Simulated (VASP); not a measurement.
CrN (relaxed from the zinc blende structure, space group F-43m): computed properties

Level of theory: r2SCAN meta-GGA, VASP's PBE PAW potentials (set 64) (plane waves; VASP).

```
Quantity                                                               Value
----------------------------------  ----------------------------------------
space group                                                      F-43m (216)
cell                                 a = b = c = 4.397 Å, α = β = γ = 90.00°
volume per atom                                                10.62 Å³/atom
band gap (over mesh and band path)  none (metal, semimetal or under 0.01 eV)
cell moment                                                          2.14 μB
density                                                           5.16 g/cm³
```

```xyz
2
Lattice="0.0000 2.1984 2.1984 2.1984 0.0000 2.1984 2.1984 2.1984 0.0000" Properties=species:S:1:pos:R:3 pbc="T T T"
Cr     0.0000     0.0000     0.0000
N      1.0992     1.0992     1.0992
```
Starting moments (μB, in the order of the record's atoms Cr N): 2.3 -0.1.

The structure was generated: CrN was put into the zinc blende type (F-43m), which need not be its known phase. It was relaxed first, which changed the volume by -25 %. Symmetry was kept, so distortions that lower it aren't found. With one Cr atom in the cell, the order is ferromagnetic; antiferromagnetic orders, which need a larger cell, weren't tried and could be lower in energy.
